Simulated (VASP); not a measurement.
All values below come from PBEsol GGA, VASP's PBE PAW potentials (set 64) (plane waves; VASP).

VASP input:

INCAR:
```
SYSTEM = ZnF2
PREC = Accurate; ENCUT = 560; LREAL = .False.
LASPH = .True.
EDIFF = 1E-09; NELM = 100; ALGO = Normal
LMAXMIX = 4
ISMEAR = 0; SIGMA = 0.05
GGA = PS
ISIF = 2
LWAVE = .False.; LCHARG = .False.
```

KPOINTS:
```
Automatic mesh
0
Gamma
7 7 10
0 0 0
```

### POSCAR
```
ZnF2
1
    4.7560830000     0.0000000000     0.0000000000
    0.0000000000     4.7560830000     0.0000000000
    0.0000000000     0.0000000000     3.1682920000
Zn F
2 4
Direct
  0.5000000000   0.5000000000   0.5000000000
  0.0000000000   0.0000000000   0.0000000000
  0.6968600000   0.6968600000   0.0000000000
  0.3031400000   0.3031400000   0.0000000000
  0.8031400000   0.1968600000   0.5000000000
  0.1968600000   0.8031400000   0.5000000000
```

POTCAR, in this order: Zn F (PBE.64 set). Program: vasp_std.

What VASP printed:

File OSZICAR:
```
       N       E                     dE             d eps       ncg     rms          rms(c)
DAV:   1     0.617292330266E+03    0.61729E+03   -0.28963E+04  3736   0.239E+03
DAV:   2     0.424050225651E+02   -0.57489E+03   -0.55075E+03  4185   0.555E+02
DAV:   3    -0.254866911415E+02   -0.67892E+02   -0.67488E+02  4273   0.199E+02
DAV:   4    -0.270154971567E+02   -0.15288E+01   -0.15273E+01  4238   0.325E+01
DAV:   5    -0.270299207614E+02   -0.14424E-01   -0.14422E-01  4259   0.307E+00    0.133E+01
DAV:   6    -0.246498313682E+02    0.23801E+01   -0.70065E+00  6069   0.474E+01    0.848E+00
DAV:   7    -0.247477171108E+02   -0.97886E-01   -0.20870E+00  3783   0.101E+01    0.528E+00
DAV:   8    -0.247733600511E+02   -0.25643E-01   -0.80305E-01  5972   0.193E+01    0.202E+00
DAV:   9    -0.246992806649E+02    0.74079E-01   -0.29651E-01  6645   0.173E+01    0.191E-01
DAV:  10    -0.247052057069E+02   -0.59250E-02   -0.60400E-02  4335   0.220E+00    0.249E-01
DAV:  11    -0.247044428169E+02    0.76289E-03   -0.34096E-03  5762   0.134E+00    0.939E-02
DAV:  12    -0.247045047277E+02   -0.61911E-04   -0.15745E-03  4193   0.326E-01    0.339E-02
DAV:  13    -0.247044843365E+02    0.20391E-04   -0.68123E-05  5541   0.134E-01    0.130E-02
DAV:  14    -0.247044836064E+02    0.73009E-06   -0.13290E-05  5766   0.668E-02    0.658E-03
DAV:  15    -0.247044831284E+02    0.47798E-06   -0.26664E-06  4412   0.177E-02    0.368E-03
DAV:  16    -0.247044829812E+02    0.14723E-06   -0.19821E-06  4336   0.105E-02    0.138E-03
DAV:  17    -0.247044829475E+02    0.33706E-07   -0.74035E-08  4860   0.577E-03    0.747E-04
DAV:  18    -0.247044829359E+02    0.11633E-07   -0.31083E-08  4441   0.523E-03    0.381E-04
DAV:  19    -0.247044829322E+02    0.36089E-08   -0.18466E-08  4197   0.108E-03    0.673E-05
DAV:  20    -0.247044829323E+02   -0.40927E-10   -0.23085E-10  2413   0.132E-04
   1 F= -.24704483E+02 E0= -.24704483E+02  d E =-.175443E-14
```

### OUTCAR
```
------------------------ aborting loop because EDIFF is reached ----------------------------------------
  FORCE on cell =-STRESS in cart. coord.  units (eV):
  Direction    XX          YY          ZZ          XY          YZ          ZX
  --------------------------------------------------------------------------------------
  Total       -1.1137135     -1.1137135     -1.4558504      0.0000000      0.0000000      0.0000000
  in kB      -24.8977442    -24.8977442    -32.5464237      0.0000000      0.0000000      0.0000000
  external PRESSURE =     -27.4473040 kB  Pullay stress =       0.0000000 kB
  volume of cell :       71.67
      direct lattice vectors                 reciprocal lattice vectors
     4.756083000  0.000000000  0.000000000     0.210257054  0.000000000  0.000000000
     0.000000000  4.756083000  0.000000000     0.000000000  0.210257054  0.000000000
     0.000000000  0.000000000  3.168292000     0.000000000  0.000000000  0.315627474
 POSITION                                       TOTAL-FORCE (eV/Angst)
 -----------------------------------------------------------------------------------
      2.37804      2.37804      1.58415         0.000000     -0.000000      0.000000
      0.00000      0.00000      0.00000         0.000000     -0.000000      0.000000
      3.31432      3.31432      0.00000        -0.049267     -0.049267      0.000000
      1.44176      1.44176      0.00000         0.049267      0.049267     -0.000000
      3.81980      0.93628      1.58415         0.049267     -0.049267      0.000000
      0.93628      3.81980      1.58415        -0.049267      0.049267      0.000000
 -----------------------------------------------------------------------------------
    total drift:                                0.000000     -0.000000      0.000000
  FREE ENERGIE OF THE ION-ELECTRON SYSTEM (eV)
  ---------------------------------------------------
  free  energy   TOTEN  =       -24.7044829323 eV

  energy  without entropy=      -24.7044829323  energy(sigma->0) =      -24.70448293
```
(Selected blocks of OUTCAR.)

The structure comes from a computed database's ZnF2 entry; how it stands against other phases isn't given here. The cell was not relaxed at this level. The run is one of a series of settings (EDIFF = 1E-09, ENCUT = 560, KPOINTS 7×7×10 Γ-centred mesh against the base run), some of them coarse on purpose.
